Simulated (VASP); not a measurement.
Output of a VASP run:

OSZICAR:
```
       N       E                     dE             d eps       ncg     rms          rms(c)
DAV:   1     0.148151641886E+03    0.14815E+03   -0.92977E+03  2512   0.142E+03
DAV:   2    -0.150785951137E+02   -0.16323E+03   -0.15652E+03  2848   0.494E+02
DAV:   3    -0.242580731717E+02   -0.91795E+01   -0.88379E+01  3612   0.937E+01
DAV:   4    -0.248595137090E+02   -0.60144E+00   -0.59665E+00  3820   0.247E+01
DAV:   5    -0.248887427710E+02   -0.29229E-01   -0.29166E-01  3796   0.413E+00    0.127E+01
DAV:   6    -0.215328841331E+02    0.33559E+01   -0.17528E+01  3872   0.370E+01    0.387E+00
DAV:   7    -0.214045234566E+02    0.12836E+00   -0.68979E-01  3396   0.875E+00    0.226E+00
DAV:   8    -0.213932374967E+02    0.11286E-01   -0.12720E-01  3064   0.363E+00    0.497E-01
DAV:   9    -0.213913533497E+02    0.18841E-02   -0.22674E-02  3608   0.110E+00    0.297E-01
DAV:  10    -0.213914430152E+02   -0.89666E-04   -0.12399E-03  3460   0.457E-01    0.928E-02
DAV:  11    -0.213913718581E+02    0.71157E-04   -0.52734E-04  3304   0.173E-01    0.256E-02
DAV:  12    -0.213913721166E+02   -0.25852E-06   -0.30347E-05  3584   0.700E-02    0.657E-03
DAV:  13    -0.213913716615E+02    0.45514E-06   -0.21213E-06  3316   0.131E-02    0.342E-03
DAV:  14    -0.213913718697E+02   -0.20826E-06   -0.38685E-07  3320   0.899E-03    0.133E-03
DAV:  15    -0.213913718415E+02    0.28231E-07   -0.81942E-08  1760   0.261E-03
   1 F= -.21391372E+02 E0= -.21391092E+02  d E =-.840291E-03
```

File OUTCAR:
```
------------------------ aborting loop because EDIFF is reached ----------------------------------------
  FORCE on cell =-STRESS in cart. coord.  units (eV):
  Direction    XX          YY          ZZ          XY          YZ          ZX
  --------------------------------------------------------------------------------------
  Total       -1.2698769     -1.2698769     -1.2698769      0.0000000      0.0000000      0.0000000
  in kB      -90.2200761    -90.2200761    -90.2200761      0.0000000      0.0000000      0.0000000
  external PRESSURE =     -90.2200761 kB  Pullay stress =       0.0000000 kB
  volume of cell :       22.55
      direct lattice vectors                 reciprocal lattice vectors
     0.000000000  2.242399577  2.242399577    -0.222975426  0.222975426  0.222975426
     2.242399577  0.000000000  2.242399577     0.222975426 -0.222975426  0.222975426
     2.242399577  2.242399577  0.000000000     0.222975426  0.222975426 -0.222975426
  FREE ENERGIE OF THE ION-ELECTRON SYSTEM (eV)
  ---------------------------------------------------
  free  energy   TOTEN  =       -21.3913718415 eV

  energy  without entropy=      -21.3905315501  energy(sigma->0) =      -21.39109174
```
(Selected blocks of OUTCAR.)

File POSCAR:
```
NbC
1
    0.0000000000     2.2423995766     2.2423995766
    2.2423995766     0.0000000000     2.2423995766
    2.2423995766     2.2423995766     0.0000000000
Nb C
1 1
Direct
  0.0000000000   0.0000000000   0.0000000000
  0.5000000000   0.5000000000   0.5000000000
```

Question: Reconstruct the remaining input files.

Answer: This is not unique; one that fits is the input of the run itself, AM05 GGA, plane waves, VASP's PBE PAW potentials (set 64).

INCAR:
```
SYSTEM  =  NbC
PREC  =  Accurate; ENCUT  =  520; LREAL  =  .FALSE.
LASPH  =  .TRUE.
EDIFF  =  1E-7; NELM  =  100; ALGO  =  Normal
LMAXMIX  =  4
ISMEAR  =  1; SIGMA  =  0.1
GGA  =  AM
ISIF  =  2
LWAVE  =  .FALSE.; LCHARG  =  .FALSE.
```

File KPOINTS:
```
Regular mesh
0
G
  14 14 14
0 0 0
```

POTCAR, in this order: Nb_sv C (PBE.64 set). Program: vasp_std.

The compound is NbC in the rock salt structure. This cell is one point of a volume scan, at 1.03 of the reference volume. The electron count is odd and the run is not spin-polarised, which forces a metal.
